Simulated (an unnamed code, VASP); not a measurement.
# Cross-check of As between VASP and the unnamed code

Wanted: the spread between two codes on one cell, functional and k mesh. Of the first pair: The cell is taken from a series of runs on this material, whose earlier steps may have relaxed, scaled, displaced or heated it; both programs get it as it stands.

Program: the unnamed code. Level of theory: plane waves, with VASP 6.6.1 beside it; PBE. Results are calculated unless marked as measured.

### 1. The structure

The cell holds 2 atoms: 2 As. Its edges and angles: a = 3.610 Å, b = 3.610 Å, c = 20.000 Å, α = 90.0°, β = 90.0°, γ = 120.0°. Vacuum lies along c.

### 2. VASP: single point, PBE, pair 1

With cell and atoms fixed, the geometry can't cause a difference; cores, projectors, grids and the points listed under the comparison can.

Lines of VASP's logs that name or quote its potential files are left out.

The input, INCAR:

```
SYSTEM = As
PREC = Accurate
ENCUT = 400
EDIFF = 1E-06
NELM = 120
ISMEAR = 0
SIGMA = 0.1
LREAL = .FALSE.
ALGO = Normal
GGA = PE
NBANDS = 11
LORBIT = 11
LWAVE = .FALSE.
LCHARG = .FALSE.
ISIF = 2
LDIPOL = .TRUE.
IDIPOL = 3
DIPOL = 0.5 0.5 0.5
LVHAR = .TRUE.
LASPH = .TRUE.
GGA_COMPAT = .FALSE.
EFERMI = MIDGAP
NELMDL = -8
KPAR = 2
```

The input, POSCAR:

```
As
1.0
    3.6100000000      0.0000000000      0.0000000000
   -1.8050000000      3.1263500000      0.0000000000
    0.0000000000      0.0000000000     20.0000000000
As
2
Direct
    0.3333330000      0.6666670000      0.5347500000
    0.6666663333      0.3333336667      0.4652500000
```

The input, KPOINTS:

```
Automatic mesh
0
Gamma
6 6 1
0 0 0
```

The projector-augmented-wave data sets are As (PBE family, release 64).

Command:

```console
mpirun -np 2 vasp_std
```

Numbers of over 12 decimals in the logs are rounded to 6 here.

What it wrote:

```text
[banner, memory and clock lines left out]
running    2 mpi-ranks, on    1 nodes
 distrk:  each k-point on    1 cores,    2 groups
 distr:  one band on    1 cores,    1 groups

 POSCAR found type information on POSCAR As
 POSCAR found :  1 types and       2 ions
 LDA part: xc-table for (Slater+PW92), standard interpolation
 POSCAR, INCAR and KPOINTS ok, starting setup
 FFT: planning ... GRIDC
 FFT: planning ... GRID_SOFT
 FFT: planning ... GRID
 WAVECAR not read
 entering main loop
       N       E                     dE             d eps       ncg     rms          rms(c)
DAV:   1     0.514342460962E+02    0.51434E+02   -0.27605E+03   154   0.499E+02
DAV:   2    -0.467817019521E+01   -0.56112E+02   -0.53056E+02   262   0.958E+01
DAV:   3    -0.928447530626E+01   -0.46063E+01   -0.45808E+01   203   0.342E+01
DAV:   4    -0.937062791144E+01   -0.86153E-01   -0.86136E-01   208   0.542E+00
DAV:   5    -0.937152407671E+01   -0.89617E-03   -0.89615E-03   205   0.505E-01
DAV:   6    -0.937152668083E+01   -0.26041E-05   -0.26041E-05   216   0.283E-02
DAV:   7    -0.937152672530E+01   -0.44472E-07   -0.44459E-07   221   0.301E-03
DAV:   8    -0.937152672551E+01   -0.21464E-09   -0.17572E-09   165   0.159E-04    0.327E+00
DAV:   9    -0.933215870233E+01    0.39368E-01   -0.19440E-02   175   0.729E-01    0.195E+00
DAV:  10    -0.930969989795E+01    0.22459E-01   -0.41929E-02   175   0.108E+00    0.123E-01
DAV:  11    -0.930972907335E+01   -0.29175E-04   -0.13898E-03   216   0.195E-01    0.423E-02
DAV:  12    -0.930955692528E+01    0.17215E-03   -0.22826E-04   200   0.833E-02    0.220E-02
DAV:  13    -0.930955521186E+01    0.17134E-05   -0.68753E-05   191   0.352E-02    0.964E-03
DAV:  14    -0.930959425018E+01   -0.39038E-04   -0.17561E-05   196   0.173E-02    0.705E-03
DAV:  15    -0.930975563997E+01   -0.16139E-03   -0.45722E-05   182   0.236E-02    0.277E-03
DAV:  16    -0.930979452390E+01   -0.38884E-04   -0.15629E-06   226   0.593E-03    0.126E-03
DAV:  17    -0.930982352801E+01   -0.29004E-04   -0.11665E-06   187   0.392E-03    0.998E-04
DAV:  18    -0.930983019776E+01   -0.66698E-05   -0.20956E-07   212   0.135E-03    0.293E-04
DAV:  19    -0.930983147242E+01   -0.12747E-05   -0.24666E-07   184   0.115E-03    0.341E-04
DAV:  20    -0.930983508141E+01   -0.36090E-05   -0.12484E-07   175   0.818E-04    0.237E-04
DAV:  21    -0.930983569814E+01   -0.61673E-06   -0.67482E-09   140   0.213E-04
   1 F= -.93098357E+01 E0= -.93098357E+01  d E =-.527596E-31
```

OUTCAR, selected parts (step 2):

```text
ion  position               nearest neighbor table
   1  0.333  0.667  0.535-   2 2.51   2 2.51   2 2.51
   2  0.667  0.333  0.465-   1 2.51   1 2.51   1 2.51

  LATTYP: Found a hexagonal cell.
 ALAT       =     3.6100000000
 C/A-ratio  =     5.5401662050

 Subroutine GETGRP returns: Found 12 space group operations
 (whereof 12 operations were pure point group operations)

The static configuration has the point symmetry D_3d.

 Found      7 irreducible k-points:

   k-points           NKPTS =      7   k-points in BZ     NKDIM =      7   number of bands    NBANDS=     11

   dimension x,y,z NGX =    24 NGY =   24 NGZ =  140
   dimension x,y,z NGXF=    48 NGYF=   48 NGZF=  280

   ENCUT  =  400.0 eV  29.40 Ry    5.42 a.u.   5.89  5.89 32.61*2*pi/ulx,y,z

   NELECT =      10.0000    total number of electrons

 k-points in reciprocal lattice and weights: Automatic mesh
   0.00000000  0.00000000  0.00000000       0.028
   0.16666667  0.00000000  0.00000000       0.167
   0.33333333  0.00000000  0.00000000       0.167
   0.50000000  0.00000000  0.00000000       0.083
   0.16666667  0.16666667  0.00000000       0.167
   0.33333333  0.16666667  0.00000000       0.333
   0.33333333  0.33333333  0.00000000       0.056

 dipolmoment           0.000000      0.000000     -0.000000 electrons x Angstroem

 average (electrostatic) potential at core
       1 -57.7168       2 -57.7168

 E-fermi :  -2.6918

 k-point     1 :       0.0000    0.0000    0.0000
  band No.  band energies     occupation
      1     -16.9495      2.00000
      2     -10.6303      2.00000
      3      -4.0090      2.00000
      4      -3.5142      2.00000
      5      -3.5142      2.00000
      6      -1.5839      0.00000
      7      -0.0035      0.00000
      8      -0.0035      0.00000
      9       1.3792      0.00000
     10       1.5793      0.00000
    ...

 k-point     2 :       0.1667    0.0000    0.0000
  band No.  band energies     occupation
      1     -16.5852      2.00000
      2     -10.6357      2.00000
      3      -5.7080      2.00000
      4      -4.1733      2.00000
      5      -3.8729      2.00000
      6      -1.2437      0.00000
      7       0.5635      0.00000
      8       0.6244      0.00000
      9       1.8334      0.00000
     10       2.0290      0.00000
    ...

 k-point     3 :       0.3333    0.0000    0.0000
  band No.  band energies     occupation
      1     -15.5541      2.00000
      2     -11.3928      2.00000
      3      -7.0871      2.00000
      4      -5.0457      2.00000
      5      -4.2269      2.00000
      6      -1.8694      0.00000
      7       0.3572      0.00000
      8       1.0423      0.00000
      9       2.8658      0.00000
     10       3.0331      0.00000
    ...

  Total        0.0940671      0.0940670      0.0649854      0.0000000      0.0000000      0.0000000
  in kB        0.6676883      0.6676876      0.4612659      0.0000000      0.0000000      0.0000000
  external PRESSURE =       0.5988806 kB  Pullay stress =       0.0000000 kB

  energy-cutoff  :      400.00
  volume of cell :      225.72
      direct lattice vectors                 reciprocal lattice vectors
     3.610000000  0.000000000  0.000000000     0.277008310  0.159930910  0.000000000
    -1.805000000  3.126350000  0.000000000     0.000000000  0.319861820  0.000000000
     0.000000000  0.000000000 20.000000000     0.000000000  0.000000000  0.050000000

 POSITION                                       TOTAL-FORCE (eV/Angst)
 -----------------------------------------------------------------------------------
     -0.00000      2.08423     10.69500         0.000000      0.000000      0.051811
      1.80500      1.04212      9.30500        -0.000000      0.000000     -0.051811
 -----------------------------------------------------------------------------------
    total drift:                                0.000716     -0.000413     -0.000000

  FREE ENERGIE OF THE ION-ELECTRON SYSTEM (eV)
  ---------------------------------------------------
  free  energy   TOTEN  =        -9.3098356981 eV

  energy  without entropy=       -9.3098356981  energy(sigma->0) =       -9.30983570

 vacuum level on the upper side and lower side of the slab         1.875         1.875

 total charge
# of ion       s       p       d       tot
------------------------------------------
    1        1.294   1.374   0.041   2.709
    2        1.294   1.374   0.041   2.709
--------------------------------------------------
tot          2.587   2.749   0.082   5.418

[... 3 further parts left out ...]
```

The run ends at a pressure of 0.06 GPa, with forces up to 0.052 eV/Å.

### 3. The unnamed code: single point, PBE, pair 1

The unnamed code runs on its PAW soft_1 files.

The same cell, functional, mesh and smearing now go to the unnamed code, which takes its cutoff from its data sets.

The input, input.yaml:

```yaml
crystal:
  lattice:
    - [3.61, 0.0, 0.0]
    - [-1.805, 3.12635, 0.0]
    - [0.0, 0.0, 20.0]
  atoms:
    - { symbol: As, position: [0.333333, 0.666667, 0.53475] }
    - { symbol: As, position: [0.666667, 0.333333, 0.46525] }
  periodic: [true, true, false]
kpoints:
  mp_grid: { grid: [6, 6, 1] }
hamiltonian:
  xc: pbe
  pseudopotentials: { kind: paw, paw: { folder: soft_1 } }
scf:
  occupations: { method: gaussian, width: 0.1 }
output:
  forces: true
  stress: true
  eigenvalues: true
```

Command:

```console
dft run input.yaml --threads 4 --pin off --max-ram 16384MiB --backend cpu --events-out ev --progress --plain --runs-dir out
```

What it wrote:

```text
Warning: crystal.periodic: the lattice vector that does not repeat stood 0.000° off the slab's normal, 20.000 Å along it as the deck builds it. The run solves the slab on a vector along the normal, 26.580 Å long, with every atom where it was (on the deck's vector they left 18.61 Å outside them, and the widest stretch free of ions among them is 1.39 Å). A fractional position that the run reports is one of the run's ce [...]
Warning: the atoms were moved onto the symmetric positions of the space group found under crystal.symmetry.tolerance 1.0e-5 (fractional; no operation is sought that the atoms, as they stand in a round, miss by more than twice it, and no atom is moved by as much as it), and the run uses the moved positions. Before a round's move an operation carried an atom to 3.61e-6 Å from where it should land, the largest such dist [...]
crystal.periodic: the lattice vector that does not repeat stood 0.000° off the slab's normal, 20.000 Å along it as the deck builds it. The run solves the slab on a vector along the normal, 26.580 Å long, with every atom where it was (on the deck's vector they left 18.61 Å outside them, and the widest stretch free of ions among them is 1.39 Å). A fractional position that the run reports is one of the run's cell, which [...]
Engine: dft, x86_64-unknown-linux-gnu
Pseudopotentials: kind: paw
Pseudopotential: As, paw, valence charge 15, recommended cutoff 420 eV (normal), soft_1/As.paw
Functional definition: PBE
  parameter kappa = 0.804
  parameter beta = 0.066725
  exchange = pbe_x(kappa = kappa, mu = beta*pi^2/3)
  correlation = pbe_c(beta = beta)
Crystal: 2 atoms, lattice volume = 299.985 Å³
Basis set: ecut = 420 eV, 5801 PW (Γ), exchange–correlation on 50×50×360 points (8 copies of the dense FFT grid, shifted against one another)
Bands: 19, of which v1, the nominal top of the filled ones, is band 15 counted from 1 (14 counted from 0)
Symmetry: 12 space group operations
Space group: P-3m1 (ITA 164), of the structure as read, at distance tolerance 6.7e-5 Å
k-points: 7 of 36
Non-local potential: As, projectors of the file, l = 0: 2, l = 1: 2, l = 2: 3, l = 3: 1
PAW form: soft (Blöchl's): semilocal exchange-correlation on the pseudo side does not see the compensation charge
PAW one-centre angular grid: As, 590 points (default); XC on 64 Gauss nodes
Initial density: superposition of atomic densities (neutral atoms: chi_scale 0, normalization atom)
Initial wavefunctions: pseudopotential atomic-orbital guess
Functional: x = pbe(κ = 0.804, μ = 0.219515), c = pbe(β = 0.066725)
iter 1 solved again at ethr=9.75e-4 eV; its pass at ethr=3.10e-3 eV (dr2=2.93e-1 eV) is discarded
SCF iter   1: F=—  HF=-9712.304937 eV  |F-HF|=—  |Δ(HF+E_count)|=         —  Δρ=1.10e-2  dr2=2.94e-1  ethr=9.75e-4  ⟨swp⟩=2.0  Hψ=1082  notcnv=0
preconditioner: auto → none  [insulator: Δε(μ)=1.752 eV  Ē_g=9.569 eV  σ=0.100 eV  W_gap=1.00  n_scr=14 (ndim 8)  ℏωp=6.8 eV  f_vac=0.787  D(μ)=0.00/eV (n_scr^D=0)  ε∞_Penn≈1.5]
SCF iter   2: F=—  HF=-9712.262808 eV  |F-HF|=—  |Δ(HF+E_count)|=   4.21e-2  Δρ=5.19e-3  dr2=5.15e-2  ethr=9.75e-4  ⟨swp⟩=3.1  Hψ=211  notcnv=0
SCF iter   3: F=—  HF=-9712.259661 eV  |F-HF|=—  |Δ(HF+E_count)|=   3.15e-3  Δρ=8.61e-4  dr2=2.67e-3  ethr=1.72e-4  ⟨swp⟩=3.0  Hψ=277  notcnv=0
SCF iter   4: F=—  HF=-9712.258775 eV  |F-HF|=—  |Δ(HF+E_count)|=   8.86e-4  Δρ=2.75e-4  dr2=6.77e-5  ethr=8.89e-6  ⟨swp⟩=2.9  Hψ=260  notcnv=0
SCF iter   5: F=—  HF=-9712.258805 eV  |F-HF|=—  |Δ(HF+E_count)|=   2.93e-5  Δρ=4.25e-5  dr2=1.83e-6  ethr=2.26e-7  ⟨swp⟩=3.0  Hψ=182  notcnv=0
SCF iter   6: F=—  HF=-9712.258805 eV  |F-HF|=—  |Δ(HF+E_count)|=   5.47e-7  Δρ=5.03e-6  dr2=1.55e-7  ethr=3.33e-10  ⟨swp⟩=13.6  Hψ=922  notcnv=0
SCF iter   7: F=-9712.258805 eV  HF=-9712.258805 eV  |F-HF|=6.91e-10  |Δ(HF+E_count)|=   8.30e-8  Δρ=7.76e-7  dr2=1.98e-9  ethr=3.33e-10  ⟨swp⟩=6.0  Hψ=589  notcnv=0
SCF 1 converged in 7 iterations: F = -9712.258805 eV  dr2 = 1.98e-9
  greatest PAW one-centre occupation: 0.999 electrons in one spin orbital (limit 2), on the As atom at site 1 (counted from 0), in its partial waves of l = 2
SCF converged after 7 iterations
Free energy (F): -9712.258805 eV
Harris-Foulkes:  -9712.258805 eV  (|F-HF|=6.91e-10)
Internal energy: -9712.258805 eV  (E = F + TS)
E sigma→0 (E₀):  -9712.258805 eV
Fermi energy:    -4.547269 eV
--- Per-component energies (eV) ---
  E_band       = -913.910279
  E_kinetic    = 192.187935
  E_local      = -45027.944800  (includes V_loc(G=0)·N_el)
  E_nonlocal   = -785.987619
  E_hartree    = 22538.958334
  E_xc         = -139.483500
  E_vxc        = -145.553930  (∫ρ·V_xc dr)
  E_paw        = -4026.755092  (= ΣΔE_a)
  E_vpaw       = -224.533426  (= ΣTr[D̂ρ^β])
  E_aug_tail   = -0.000014  (compensation charges beyond the density's cutoff)
  E_ewald      = 17536.765951
  E_smearing   = -0.000000  (= −TS)
  E_closure    = 0.000000  (closes the sum)
  Σ components = -9712.258805   (vs F -9712.258805, Δ=0.00e0)
--- Forces (eV/Å), atoms counted from 1 ---
  atom   1  As    -0.00000000    -0.00000000    -0.03097430
  atom   2  As     0.00000000     0.00000000     0.03097430
  max |Σ_I F_I| component: 0.00e0 eV/Å
--- 2D stress c σ (N/m, compression-positive) ---
        0.039547      -0.000000       0.000000
        0.000000       0.039547       0.000000
        0.000000       0.000000       0.000000
  P = ½ c Tr σ = 0.0395 N/m
--- Band table (eV; the first three rows and the last of 7) ---
  k-point 0: bands = [... 11 lower, -12.5164, -5.8855, -5.3645, -5.3645, -3.4220, -1.8638, -1.8638, -0.5117]
  k-point 1: bands = [... 11 lower, -12.5193, -7.5530, -6.0226, -5.7511, -3.0990, -1.2956 (-1.2956°), -1.2415, -0.0519]
  k-point 2: bands = [... 11 lower, -13.2590, -8.9466, -6.8940, -6.1060, -3.7234, -1.4999, -0.8292, 0.9815]
  k-point 6: bands = [... 11 lower, -15.2756, -9.6867, -7.3275, -7.3275, -3.3221, -0.7772, -0.7772, 2.7386]
  ° read free of the cell's end (the report's vacuum.weakly_bound_levels)
```

The job ended after 0.78 s (4 threads of Intel Xeon Platinum 8488C (Sapphire Rapids), shared host; peak memory 0.57 GiB).

Reading the cycles: dr2 is the Hartree energy of the density residual (eV), the measure of convergence; HF is the Harris–Foulkes estimate of the energy, which meets the free energy F at convergence.

### 4. Differences

Known differences besides the potentials themselves: the unnamed code cuts the interaction across the vacuum, VASP repeats the sheet with a dipole correction (LDIPOL); the data sets hold 30 valence electrons in the unnamed code (on its PAW soft_1 files) and 10 in VASP; the cutoff is 420 eV in the unnamed code and 400 eV in VASP. Total energies have different zeros and are not compared.

The two programs side by side:

| quantity | unnamed code | VASP | difference |
| --- | --- | --- | --- |
| gap on the k mesh (eV) | 1.641 | 1.645 | -0.004 |

Forces (eV/Å; atoms numbered as in POSCAR):

| atom | unnamed code x, y, z | VASP x, y, z |
| --- | --- | --- |
| As1 | 0.000, 0.000, -0.031 | 0.000, 0.000, 0.052 |
| As2 | 0.000, 0.000, 0.031 | 0.000, 0.000, -0.052 |

The forces differ by 48 meV/Å r.m.s., which is 159.8 % of the r.m.s. force of 0.030 eV/Å (both taken over all components). A gap on the mesh is an upper bound, since the band edges may lie between its points. Where the cell holds vacuum, a pressure given here is an average over it and none of the material.

### 5. What the set-up changes

Further runs change the set-up of one program: the unnamed code's method, potentials or start, or VASP's data sets, cutoff or form of LDA. The table gives the unnamed code less VASP for each quantity, since a change that brings one quantity closer may part another.

| run | r.m.s. force difference (meV/Å) | gap on the k mesh (eV) |
| --- | --- | --- |
| as above | 48 | -0.0036 |
| VASP with the data sets As_d and a cutoff of 520 eV | 13 | -0.0048 |

### 6. The unnamed code: relaxation, PBE

This run makes the geometry at which the two programs are then compared.

The structure compared here is the end of the unnamed-code relaxation.

input.yaml, the sections that differ from step 3:

```yaml
crystal:
  lattice:
    - [3.4980515778, 0.0, 0.0]
    - [-1.7490257889, 3.0294015301, 0.0]
    - [0.0, 0.0, 26.58]
  atoms:
    - { symbol: As, position: [0.3333333333, 0.6666666667, 0.4027534316] }
    - { symbol: As, position: [0.6666666667, 0.3333333333, 0.3496920161] }
  periodic: [true, true, false]
kpoints:
  mp_grid: { grid: [9, 9, 1] }
scf:
  occupations: { method: fixed }
relax:
  adjacent_minimum: "off"
  f_tol: 0.001
  max_steps: 60
# hamiltonian, output: as in step 3
```

What it wrote:

```text
[...]
° read free of the cell's end (the report's vacuum.weakly_bound_levels)
--- Relaxed structure (4 steps of the walk, 4 accepted, 0 SCFs on fresh bases) ---
  F+E_penalty+E_count = -9712.23808207 eV   max|allowed force component| = 9.723e-4 eV/Å
  cell:  # Å, volume = 281.6683 Å³
    - [3.498052, 0.0, 0.0]
    - [-1.749026, 3.029402, 0.0]
    - [0.0, 0.0, 26.58]
  atoms:
    - { symbol: As, position: [0.333333, 0.666667, 0.402942] }
    - { symbol: As, position: [0.666667, 0.333333, 0.349503] }
[key lines of the parts left out:]
SCF converged after 3 iterations
Free energy (F): -9712.238082 eV
Fermi energy:    -4.960288 eV
P = ½ c Tr σ = 2.1190 N/m
```

Run time: 3 s. Hardware: 4 threads of Intel Xeon Platinum 8488C (Sapphire Rapids), shared host; peak memory 0.56 GiB.

### 7. VASP: single point, PBE, pair 2

The same cell, functional and mesh now go to VASP, with its own data sets.

INCAR, as its differences from that of step 2:

```diff
@@ -6,3 +6,3 @@
 ISMEAR = 0
-SIGMA = 0.1
+SIGMA = 0.01
 LREAL = .FALSE.
@@ -17,3 +17,3 @@
 IDIPOL = 3
-DIPOL = 0.5 0.5 0.5
+DIPOL = 0.5 0.5 0.376
 LVHAR = .TRUE.
```

The input, POSCAR:

```
As
1.0
    3.4980515778      0.0000000000      0.0000000000
   -1.7490257889      3.0294015301      0.0000000000
    0.0000000000      0.0000000000     26.5800000000
As
2
Direct
    0.3333333334      0.6666666668      0.4029423737
    0.6666666668      0.3333333334      0.3495030740
```

The input, KPOINTS:

```
Automatic mesh
0
Gamma
9 9 1
0 0 0
```

Command:

```console
mpirun -np 2 vasp_std
```

What it wrote:

```text
[... set-up lines as in an earlier step ...]
 entering main loop
       N       E                     dE             d eps       ncg     rms          rms(c)
DAV:   1     0.599599041156E+02    0.59960E+02   -0.25880E+03   264   0.481E+02
DAV:   2    -0.379962387398E+01   -0.63760E+02   -0.57260E+02   457   0.909E+01
DAV:   3    -0.928969869522E+01   -0.54901E+01   -0.54834E+01   375   0.365E+01
DAV:   4    -0.935838875641E+01   -0.68690E-01   -0.68643E-01   382   0.476E+00
[...]
DAV:  19    -0.928704379430E+01   -0.14150E-04   -0.44028E-07   357   0.188E-03    0.399E-04
DAV:  20    -0.928705280011E+01   -0.90058E-05   -0.44283E-07   315   0.152E-03    0.321E-04
DAV:  21    -0.928705369206E+01   -0.89195E-06   -0.13298E-08   320   0.457E-04
   1 F= -.92870537E+01 E0= -.92870537E+01  d E =0.000000E+00
```

OUTCAR, selected parts (step 7):

```text
  Total        1.4821460      1.4821460      0.1313000      0.0000000      0.0000000     -0.0000000
  in kB        8.4306980      8.4306980      0.7468569      0.0000000      0.0000000     -0.0000000
  external PRESSURE =       5.8694177 kB  Pullay stress =       0.0000000 kB

 POSITION                                       TOTAL-FORCE (eV/Angst)
 -----------------------------------------------------------------------------------
      0.00000      2.01960     10.71021         0.000000      0.000000      0.097775
      1.74903      1.00980      9.28979        -0.000000     -0.000000     -0.097775
 -----------------------------------------------------------------------------------
    total drift:                               -0.000000     -0.000000      0.000026

  FREE ENERGIE OF THE ION-ELECTRON SYSTEM (eV)
  ---------------------------------------------------
  free  energy   TOTEN  =        -9.2870536921 eV

  energy  without entropy=       -9.2870536921  energy(sigma->0) =       -9.28705369

[... 3 further parts left out ...]
[key lines of the parts left out:]
E-fermi :  -2.8439
```

The run ends at a pressure of 0.59 GPa, with forces up to 0.098 eV/Å.

(Continued in part 2 of 2.)

[Lines on the potential files, build, host, timing and source positions are cut from VASP's logs without a mark.]

[Logs are printed without paths, hosts, clocks, repeated set-up lines and the standing remarks that a program may print on its own settings, such as how far it seeks lower states.]

[Hosts, paths, dates, database ids (printed as entryN), source tags and the programs' standing remarks are cut or masked in the printed files.]

[VASP runs that did not converge can be left out without a line of their own.]
